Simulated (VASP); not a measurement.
# Which face does Au expose?, part 2 of 4

How do surface energy, work function and relaxation of Au depend on the face?

VASP 6.6.1; PBEsol; plane waves and PAW (Au).

So far. Step 3 (The bulk reference, job self-consistent run, k-mesh …): The run ends at a pressure of -0.88 GPa.

## Step 4: Relaxing the slab, 7 atoms, face Au(111)

System of this step: Au(111). The cell holds 7 atoms: 7 Au. Its edges and angles: a = 2.886 Å, b = 2.886 Å, c = 29.140 Å, α = 90.0°, β = 90.0°, γ = 60.0°. It derives from Au. 7 layers of fcc Au, cut at this functional's lattice. Vacuum lies along c.

All atoms relax at the fixed cell.

INCAR reads:

```
SYSTEM = Au
PREC = Normal
ENCUT = 320
EDIFF = 1E-05
NELM = 120
ISMEAR = 1
SIGMA = 0.15
LREAL = .FALSE.
ALGO = Fast
GGA = PS
NBANDS = 47
LASPH = .TRUE.
LORBIT = 11
LWAVE = .FALSE.
LCHARG = .FALSE.
KPAR = 4
IBRION = 2
NSW = 40
ISIF = 2
EDIFFG = -0.03
POTIM = 0.4
MAXMIX = 40
```

POSCAR reads:

```
Au
1.0
    2.8863998458      0.0000000000      0.0000000000
    1.4431999229      2.4996955920      0.0000000000
    0.0000000000      0.0000000000     29.1404136318
Au
7
Direct
    0.0000000000      0.0000000000      0.2573745200
    0.3333333300      0.3333333300      0.3382496800
    0.6666666700      0.6666666700      0.4191248400
    0.0000000000      0.0000000000      0.5000000000
    0.3333333300      0.3333333300      0.5808751600
    0.6666666700      0.6666666700      0.6617503200
    0.0000000000      0.0000000000      0.7426254800
```

KPOINTS reads:

```
Automatic mesh
0
Gamma
12 12 1
0 0 0
```

The projector-augmented-wave data sets are Au (PBE family, release 64).

Launch:

```sh
$ mpirun -np 4 vasp_std
```

The program printed:

```text
[banner, memory and clock lines left out]
running    4 mpi-ranks, on    1 nodes
 distrk:  each k-point on    1 cores,    4 groups
 distr:  one band on    1 cores,    1 groups

 POSCAR found type information on POSCAR Au
 POSCAR found :  1 types and       7 ions
 [... a notice as in an earlier step ...]

 LDA part: xc-table for (Slater+PW92), standard interpolation
 POSCAR, INCAR and KPOINTS ok, starting setup
 FFT: planning ... GRIDC
 FFT: planning ... GRID_SOFT
 FFT: planning ... GRID
 WAVECAR not read
 entering main loop
       N       E                     dE             d eps       ncg     rms          rms(c)
DAV:   1     0.403151668356E+03    0.40315E+03   -0.28836E+04  1826   0.100E+03
DAV:   2    -0.134271198635E+02   -0.41658E+03   -0.39237E+03  2080   0.256E+02
DAV:   3    -0.286185971138E+02   -0.15191E+02   -0.14798E+02  2004   0.472E+01
DAV:   4    -0.289189625771E+02   -0.30037E+00   -0.29979E+00  2076   0.697E+00
DAV:   5    -0.289260978121E+02   -0.71352E-02   -0.71340E-02  2046   0.105E+00    0.235E+01
RMM:   6    -0.268397767672E+02    0.20863E+01   -0.57091E+00  1786   0.118E+01    0.154E+01
RMM:   7    -0.287080303326E+02   -0.18683E+01   -0.31433E+00  1798   0.653E+00    0.904E+00
RMM:   8    -0.271838563713E+02    0.15242E+01   -0.26061E+00  1804   0.543E+00    0.518E+00
RMM:   9    -0.267225102515E+02    0.46135E+00   -0.21907E-01  1803   0.219E+00    0.178E+00
RMM:  10    -0.266042853215E+02    0.11822E+00   -0.65723E-02  1805   0.100E+00    0.470E-01
RMM:  11    -0.266047806111E+02   -0.49529E-03   -0.36610E-03  1821   0.253E-01    0.342E-01
RMM:  12    -0.266037272134E+02    0.10534E-02   -0.20772E-03  1801   0.194E-01    0.249E-01
RMM:  13    -0.266033993044E+02    0.32791E-03   -0.75632E-04  1814   0.919E-02    0.672E-02
RMM:  14    -0.266034566561E+02   -0.57352E-04   -0.11356E-04  1711   0.453E-02    0.376E-02
RMM:  15    -0.266034886507E+02   -0.31995E-04   -0.70203E-05  1435   0.281E-02    0.155E-02
RMM:  16    -0.266035068709E+02   -0.18220E-04   -0.13125E-05  1064   0.153E-02    0.618E-03
RMM:  17    -0.266035244797E+02   -0.17609E-04   -0.56695E-06  1054   0.824E-03    0.395E-03
RMM:  18    -0.266035304380E+02   -0.59584E-05   -0.13368E-06   629   0.441E-03
   1 F= -.26603530E+02 E0= -.26602675E+02  d E =-.266035E+02
 curvature:   0.00 expect dE= 0.000E+00 dE for cont linesearch  0.000E+00
 trial: gam= 0.00000 g(F)=  0.244E-02 g(S)=  0.000E+00 ort = 0.000E+00 (trialstep = 0.100E+01)
 search vector abs. value=  0.244E-02
 bond charge predicted
       N       E                     dE             d eps       ncg     rms          rms(c)
DAV:   1    -0.266049780560E+02   -0.14536E-02   -0.61477E-01  1989   0.297E+00    0.117E-01
RMM:   2    -0.266054055261E+02   -0.42747E-03   -0.46056E-03  1803   0.401E-01    0.738E-02
RMM:   3    -0.266055136210E+02   -0.10809E-03   -0.70074E-04  1824   0.150E-01    0.567E-02
RMM:   4    -0.266054697565E+02    0.43864E-04   -0.20691E-04  1789   0.745E-02    0.316E-02
RMM:   5    -0.266054839382E+02   -0.14182E-04   -0.49085E-05  1512   0.365E-02    0.111E-02
RMM:   6    -0.266054871540E+02   -0.32158E-05   -0.14365E-05   997   0.186E-02
   2 F= -.26605487E+02 E0= -.26604673E+02  d E =-.195672E-02
[... from here on, the cycles between the ionic steps are left out ...]
   3 F= -.26606234E+02 E0= -.26605446E+02  d E =-.270358E-02
   4 F= -.26606388E+02 E0= -.26605657E+02  d E =-.285791E-02
   5 F= -.26606522E+02 E0= -.26605759E+02  d E =-.299153E-02
   6 F= -.26606535E+02 E0= -.26605788E+02  d E =-.300494E-02
   7 F= -.26606549E+02 E0= -.26605795E+02  d E =-.301858E-02
   8 F= -.26606548E+02 E0= -.26605797E+02  d E =-.301776E-02
   9 F= -.26606883E+02 E0= -.26606190E+02  d E =-.334657E-03
 trial-energy change:   -0.000335  1 .order   -0.000358   -0.000456   -0.000260
 step:   3.0464(harm=  3.0464)  dis= 0.00799  next Energy=   -26.607079 (dE=-0.531E-03)
 bond charge predicted
       N       E                     dE             d eps       ncg     rms          rms(c)
DAV:   1    -0.266068404402E+02    0.49983E-04   -0.31874E-01  1842   0.213E+00    0.999E-02
RMM:   2    -0.266069652574E+02   -0.12482E-03   -0.18917E-03  1803   0.275E-01    0.455E-02
RMM:   3    -0.266069926474E+02   -0.27390E-04   -0.28556E-04  1814   0.940E-02    0.442E-02
RMM:   4    -0.266069879980E+02    0.46494E-05   -0.70130E-05  1563   0.387E-02
  10 F= -.26606988E+02 E0= -.26606365E+02  d E =-.439799E-03
 curvature:  -1.86 expect dE=-0.530E-04 dE for cont linesearch -0.331E-04
 trial: gam= 0.00000 g(F)=  0.284E-04 g(S)=  0.000E+00 ort =-0.870E-04 (trialstep = 0.166E+01)
 search vector abs. value=  0.284E-04
 reached required accuracy - stopping structural energy minimisation
```

The job ended after 2.8 min (4 MPI ranks of AMD EPYC 7R13 (Zen 3), shared host; peak memory 0.73 GiB; 9.1 min of CPU time).

From OUTCAR (step 4):

```text
  LATTYP: Found a hexagonal cell.
 ALAT       =     2.8863998458
 C/A-ratio  =    10.0957646854

 Subroutine GETGRP returns: Found 12 space group operations
 (whereof 12 operations were pure point group operations)

The static configuration has the point symmetry D_3d.

 Found     19 irreducible k-points:

   k-points           NKPTS =     19   k-points in BZ     NKDIM =     19   number of bands    NBANDS=     47

   dimension x,y,z NGX =    14 NGY =   14 NGZ =  128
   dimension x,y,z NGXF=    28 NGYF=   28 NGZF=  256

   ENCUT  =  320.0 eV  23.52 Ry    4.85 a.u.   4.21  4.21 42.50*2*pi/ulx,y,z

   NELECT =      77.0000    total number of electrons

 E-fermi :   2.8824

 k-point     1 :       0.0000    0.0000    0.0000
  band No.  band energies     occupation
    ...
     39       0.8319      2.00000
     40       0.9728      2.00000
     41       0.9728      2.00000
     42       2.2552      2.00000
     43       2.7484      2.02047
     44       7.0558      0.00000
     45       7.9672      0.00000
     46       8.0773      0.00000
     47       9.2705      0.00000

 k-point     2 :       0.0833    0.0000    0.0000
  band No.  band energies     occupation
    ...
     38       0.7568      2.00000
     39       0.8371      2.00000
     40       0.9845      2.00000
     41       1.4579      2.00000
     42       2.7646      1.97247
     43       3.4267     -0.00000
     44       7.1186      0.00000
     45       8.1306      0.00000
     46       8.2142      0.00000
     47       9.4317      0.00000

  Total       -3.9562154     -3.9562154     -0.8915700     -0.0000000     -0.0000000     -0.0000000
  in kB      -30.1474918    -30.1474918     -6.7940177     -0.0000000     -0.0000000     -0.0000000
  external PRESSURE =     -22.3630004 kB  Pullay stress =       0.0000000 kB

  energy-cutoff  :      320.00
  volume of cell :      210.25
      direct lattice vectors                 reciprocal lattice vectors
     2.886399846  0.000000000  0.000000000     0.346452347 -0.200024356  0.000000000
     1.443199923  2.499695592  0.000000000     0.000000000  0.400048711  0.000000000
     0.000000000  0.000000000 29.140413632     0.000000000  0.000000000  0.034316603

 POSITION                                       TOTAL-FORCE (eV/Angst)
 -----------------------------------------------------------------------------------
      0.00000      0.00000      7.48687         0.000000     -0.000000      0.015735
      1.44320      0.83323      9.87269         0.000000     -0.000000     -0.005996
      2.88640      1.66646     12.22160        -0.000000     -0.000000     -0.009218
      1.44320      2.49970     14.57021         0.000000     -0.000000      0.000000
      1.44320      0.83323     16.91881         0.000000      0.000000      0.009218
      2.88640      1.66646     19.26772        -0.000000      0.000000      0.005996
      1.44320      2.49970     21.65355         0.000000     -0.000000     -0.015735
 -----------------------------------------------------------------------------------
    total drift:                               -0.000000      0.000000     -0.000000

  FREE ENERGIE OF THE ION-ELECTRON SYSTEM (eV)
  ---------------------------------------------------
  free  energy   TOTEN  =       -26.6069879980 eV

  energy  without entropy=      -26.6051203054  energy(sigma->0) =      -26.60636543

 total charge
# of ion       s       p       d       tot
------------------------------------------
    1        0.555   0.271   8.740   9.565
    2        0.531   0.344   8.756   9.631
    3        0.536   0.364   8.747   9.647
    4        0.536   0.364   8.746   9.646
    5        0.536   0.364   8.747   9.647
    6        0.531   0.344   8.756   9.631
    7        0.555   0.271   8.740   9.565
--------------------------------------------------
tot          3.780   2.323  61.230  67.333

[... 1 part as in an earlier step ...]

[... 7 further parts left out ...]
```

The run keeps the 12 symmetry operations of its start, so it cannot find a distortion of lower symmetry.

Step by step:

```csv
step,energy less that of the first step (eV),largest force (eV/Å)
1,0.0000,0.1454
2,-0.0020,0.0758
3,-0.0027,0.0454
4,-0.0029,0.0816
5,-0.0030,0.0601
6,-0.0030,0.0708
7,-0.0030,0.0657
8,-0.0030,0.0677
9,-0.0034,0.0408
10,-0.0035,0.0157
```

The atoms that moved most (Å):

```
atom     dx     dy      dz  length
 Au2  0.000  0.000   0.016   0.016
 Au6  0.000  0.000  -0.016   0.016
 Au7  0.000  0.000   0.013   0.013
 Au1  0.000  0.000  -0.013   0.013
 Au3  0.000  0.000   0.008   0.008
 Au5  0.000  0.000  -0.008   0.008
```

The relaxed structure:

```cif
data_structure
_symmetry_space_group_name_H-M 'P 1'
_symmetry_Int_Tables_number 1
_cell_length_a 2.8864
_cell_length_b 2.8864
_cell_length_c 29.1404
_cell_angle_alpha 90.000
_cell_angle_beta 90.000
_cell_angle_gamma 60.000
_cell_volume 210.25
loop_
_atom_site_label
_atom_site_type_symbol
_atom_site_fract_x
_atom_site_fract_y
_atom_site_fract_z
_atom_site_occupancy
Au1 Au 0.00000 0.00000 0.25692 1
Au2 Au 0.33333 0.33333 0.33880 1
Au3 Au 0.66667 0.66667 0.41940 1
Au4 Au 0.00000 0.00000 0.50000 1
Au5 Au 0.33333 0.33333 0.58060 1
Au6 Au 0.66667 0.66667 0.66120 1
Au7 Au 0.00000 0.00000 0.74308 1
```

This step gave:

```
electronic cycles       : 58
electrons               : 77
free energy (TOTEN)     : -26.61 eV
energy at zero smearing : -26.61 eV
Fermi energy            : 2.882 eV
```

The run ended after 10 ionic steps, 0.003 eV below its first step, once the forces on the free atoms met EDIFFG = -0.03.

## Step 5: Potential and states of the slab, 7 atoms, face Au(111)

A static run writes the electrostatic potential without exchange and correlation (LVHAR), which is flat in the vacuum and gives the level to count from. The dipole correction cancels the field that unlike faces would set up across the vacuum.

INCAR reads:

```
SYSTEM = Au
PREC = Normal
ENCUT = 320
EDIFF = 1E-06
NELM = 120
ISMEAR = 1
SIGMA = 0.15
LREAL = .FALSE.
ALGO = Fast
GGA = PS
NBANDS = 47
LASPH = .TRUE.
LORBIT = 11
LWAVE = .FALSE.
LCHARG = .TRUE.
KPAR = 4
IDIPOL = 3
LDIPOL = .TRUE.
DIPOL = 0.5 0.5 0.5
LVHAR = .TRUE.
LVACPOTAV = .TRUE.
NEDOS = 1500
```

POSCAR reads:

```
Au
1.0
    2.8863998458      0.0000000000      0.0000000000
    1.4431999229      2.4996955920      0.0000000000
    0.0000000000      0.0000000000     29.1404136318
Au
7
Direct
    0.0000000000      0.0000000000      0.2569237889
    0.3333333300      0.3333333300      0.3387971862
    0.6666666700      0.6666666700      0.4194039078
    0.0000000000      0.0000000000      0.5000000000
    0.3333333300      0.3333333300      0.5805960922
    0.6666666700      0.6666666700      0.6612028138
    0.0000000000      0.0000000000      0.7430762111
```

KPOINTS is that of step 4.

Launch:

```sh
$ mpirun -np 4 vasp_std
```

The program printed:

```text
[... set-up lines as in an earlier step ...]
 entering main loop
       N       E                     dE             d eps       ncg     rms          rms(c)
DAV:   1     0.402975622337E+03    0.40298E+03   -0.28833E+04  1826   0.100E+03
DAV:   2    -0.133707064980E+02   -0.41635E+03   -0.39231E+03  2080   0.256E+02
DAV:   3    -0.286309982325E+02   -0.15260E+02   -0.14881E+02  2019   0.472E+01
DAV:   4    -0.289256105151E+02   -0.29461E+00   -0.29410E+00  2097   0.688E+00
DAV:   5    -0.289324484065E+02   -0.68379E-02   -0.68366E-02  2074   0.102E+00    0.234E+01
RMM:   6    -0.268519278881E+02    0.20805E+01   -0.57310E+00  1890   0.119E+01    0.155E+01
RMM:   7    -0.288255739961E+02   -0.19736E+01   -0.32170E+00  2002   0.657E+00    0.922E+00
RMM:   8    -0.271806323391E+02    0.16449E+01   -0.27584E+00  2078   0.556E+00    0.521E+00
RMM:   9    -0.267339157544E+02    0.44672E+00   -0.22660E-01  1953   0.221E+00    0.181E+00
RMM:  10    -0.266081515237E+02    0.12576E+00   -0.69179E-02  1986   0.102E+00    0.478E-01
RMM:  11    -0.266084784718E+02   -0.32695E-03   -0.43914E-03  2010   0.262E-01    0.359E-01
RMM:  12    -0.266078024585E+02    0.67601E-03   -0.17074E-03  1991   0.175E-01    0.288E-01
RMM:  13    -0.266069899957E+02    0.81246E-03   -0.11109E-03  2056   0.109E-01    0.844E-02
RMM:  14    -0.266070674341E+02   -0.77438E-04   -0.15291E-04  1989   0.519E-02    0.531E-02
RMM:  15    -0.266070899478E+02   -0.22514E-04   -0.13633E-04  2059   0.405E-02    0.227E-02
RMM:  16    -0.266070976175E+02   -0.76697E-05   -0.19358E-05  1945   0.192E-02    0.565E-03
RMM:  17    -0.266071202509E+02   -0.22633E-04   -0.75061E-06  1540   0.873E-03    0.546E-03
RMM:  18    -0.266071259818E+02   -0.57309E-05   -0.19833E-06  1289   0.484E-03    0.226E-03
RMM:  19    -0.266071433885E+02   -0.17407E-04   -0.47752E-06  1362   0.533E-03    0.434E-03
RMM:  20    -0.266071450887E+02   -0.17001E-05   -0.43238E-07  1145   0.231E-03    0.243E-03
RMM:  21    -0.266071473299E+02   -0.22412E-05   -0.73586E-07  1212   0.282E-03    0.108E-03
RMM:  22    -0.266071481294E+02   -0.79955E-06   -0.86513E-08   815   0.142E-03
 -----------------------------------------------------------------------------
|                                                                             |
|           W    W    AA    RRRRR   N    N  II  N    N   GGGG   !!!           |
|           W    W   A  A   R    R  NN   N  II  NN   N  G    G  !!!           |
|           W    W  A    A  R    R  N N  N  II  N N  N  G       !!!           |
|           W WW W  AAAAAA  RRRRR   N  N N  II  N  N N  G  GGG   !            |
|           WW  WW  A    A  R   R   N   NN  II  N   NN  G    G                |
|           W    W  A    A  R    R  N    N  II  N    N   GGGG   !!!           |
|                                                                             |
|     Did not find any points to average over, which means that no vacuum     |
|     field-free region was found. Please increase the size of  your cell     |
|     in the dimension of the dipole correction to obtain accurate            |
|     workfunction values.                                                    |
|                                                                             |
 -----------------------------------------------------------------------------

   1 F= -.26607148E+02 E0= -.26606517E+02  d E =-.189324E-02
```

Elapsed: 57 s, on 4 MPI ranks; peak memory 0.69 GiB.

OUTCAR, selected parts (step 5):

```text
   NELECT =      77.0000    total number of electrons

 dipolmoment           0.000000      0.000000      0.000000 electrons x Angstroem

 E-fermi :   2.8852

 k-point     1 :       0.0000    0.0000    0.0000
  band No.  band energies     occupation
    ...
     39       0.8342      2.00000
     40       0.9756      2.00000
     41       0.9756      2.00000
     42       2.2586      2.00000
     43       2.7517      2.01937
     44       7.0536      0.00000
     45       8.0203      0.00000
     46       8.1673      0.00000
     47       9.4834      0.00000

  Total       -3.9536897     -3.9536897     -0.8706642      0.0000000     -0.0000000     -0.0000000
  in kB      -30.1282454    -30.1282454     -6.6347100      0.0000000     -0.0000000     -0.0000000
  external PRESSURE =     -22.2970669 kB  Pullay stress =       0.0000000 kB

 POSITION                                       TOTAL-FORCE (eV/Angst)
 -----------------------------------------------------------------------------------
      0.00000      0.00000      7.48687         0.000000     -0.000000      0.006308
      1.44320      0.83323      9.87269        -0.000000      0.000000     -0.000352
      2.88640      1.66646     12.22160        -0.000000      0.000000      0.008886
      0.00000      0.00000     14.57021         0.000000     -0.000000      0.000000
      1.44320      0.83323     16.91881         0.000000     -0.000000     -0.008886
      2.88640      1.66646     19.26772         0.000000      0.000000      0.000352
      0.00000      0.00000     21.65355         0.000000     -0.000000     -0.006308
 -----------------------------------------------------------------------------------
    total drift:                                0.000000     -0.000000      0.000000

  FREE ENERGIE OF THE ION-ELECTRON SYSTEM (eV)
  ---------------------------------------------------
  free  energy   TOTEN  =       -26.6071481294 eV

  energy  without entropy=      -26.6052548928  energy(sigma->0) =      -26.60651705

 vacuum level on the upper side and lower side of the slab         8.267         8.267

[... 7 parts as in an earlier step ...]

[... 10 further parts left out ...]
```

Numbers from this step:

```yaml
electronic_cycles: 22
fermi_energy: 2.885 eV
dipole_moment: 0, 0, 0 e·Å
vacuum_levels: 8.267, 8.267 eV
work_functions_of_the_upper_and_lower_face: 5.382, 5.382 eV
```

The planar average of the electrostatic potential oscillates, so the rows of the table below give means over windows of 2.39 Å about each position, cut where the curve ends. Its maxima inside the range that stand out by 2 % of the span (Å: eV): 8.7: 1.19, 11.0: 0.901, 13.4: 0.853, 15.7: 0.853, 18.1: 0.901, 20.5: 1.19. Its minima: 7.5: -19.0, 9.9: -19.3, 12.2: -19.2, 14.6: -19.3, 17.0: -19.2, 19.2: -19.3, 21.6: -19.0.

Zero at the Fermi level. The planar average of the electrostatic potential by height; means over each step:

```csv
height (Å),planar average of the electrostatic potential (eV)
1.20,5.38
3.58,5.38
5.97,1.27
8.36,-8.95
10.75,-9.45
13.14,-9.44
15.53,-9.46
17.92,-9.46
20.31,-9.02
22.70,-3.23
25.09,5.37
27.48,5.39
```

Density of states in the PAW spheres, an atom over height of the layer and energy from the Fermi level.

Values in states/eV, 22 rows by 7 columns, each cell a mean:
```
0.33 0.26 0.18 0.29 0.18 0.26 0.33
0.18 0.28 0.28 0.22 0.28 0.28 0.18
0.28 0.22 0.30 0.29 0.30 0.22 0.28
0.15 0.10 0.12 0.12 0.12 0.10 0.15
0.38 0.31 0.30 0.29 0.30 0.31 0.38
0.86 0.78 0.86 0.86 0.86 0.78 0.86
2.26 2.52 2.34 2.22 2.34 2.52 2.26
2.53 1.90 1.64 1.61 1.64 1.90 2.53
2.42 1.62 1.40 1.71 1.40 1.62 2.42
2.42 1.41 2.01 1.72 2.01 1.41 2.42
1.99 1.53 1.52 1.67 1.52 1.53 1.99
2.61 1.59 1.57 1.49 1.57 1.59 2.61
2.21 2.37 2.45 2.44 2.45 2.37 2.21
1.40 1.95 1.96 1.95 1.96 1.95 1.40
1.36 1.65 1.84 1.73 1.84 1.65 1.36
0.88 1.29 1.08 1.32 1.08 1.29 0.88
1.16 1.64 1.20 1.21 1.20 1.64 1.16
0.69 1.52 1.48 1.42 1.48 1.52 0.69
0.37 1.11 1.26 1.20 1.26 1.11 0.37
0.19 0.45 0.58 0.61 0.58 0.45 0.19
0.08 0.17 0.25 0.29 0.25 0.17 0.08
0.07 0.14 0.11 0.09 0.11 0.14 0.07
```
Columns: height of the layer (Å) from 7.5 to 21.7; rows upwards: energy from the Fermi level (eV) from -7.9 to 0.5.

Valence density in the ca plane at fractional y = 0.000, with atoms of Au within 0.2 Å of it. It is the smooth field of the valence electrons, not physical close to the nuclei.

Ten even steps from '0' (0.0 e/Å³) to '9' (4.4 e/Å³), each cell a mean:
```
00000000147862000000000000002587410000000000
00000000024431000000000000001344200000000000
00011110001110001110001111000111000000000000
00012210000000001221001221000000000000000000
00012210000100001221001221000010000000000000
00001100012321000110000110001232100000000000
00000000136642000000000000002466310000000000
00000000148963000000000000003698510000000000
```
Columns run along c (16.0 Å, from fractional 0.37 to 0.91 of the cell), rows up along a (2.9 Å). Atoms in or near the plane, at fractional coordinates: Au at (0.50, 0.00), Au at (0.74, 0.00).

The map of layer states is cut here 0.5 eV above the Fermi level, so it leaves out the states above that.

The vacuum level lies 5.38 eV above the Fermi level at the upper face; both faces agree, as the slab has next to no dipole.

The program found no field-free point at its default tolerance, but its printed level agrees with the flat part of the planar average.

On this mesh the fine structure of the density of states is sampling noise, and high empty states may be cut by the number of bands.

(Continued in part 3 of 4.)

[Lines on the potential files, build, host, timing and source positions are cut from VASP's logs without a mark.]

[Logs are printed without paths, hosts, clocks, repeated set-up lines and the standing remarks that a program may print on its own settings, such as how far it seeks lower states.]

[Hosts, paths, dates, database ids (printed as entryN), source tags and the programs' standing remarks are cut or masked in the printed files.]

[Runs that stopped without an error message from VASP are left out.]

[In band tables of VASP the shares of atoms and orbitals are scaled to a sum of 1 inside the atoms' spheres.]
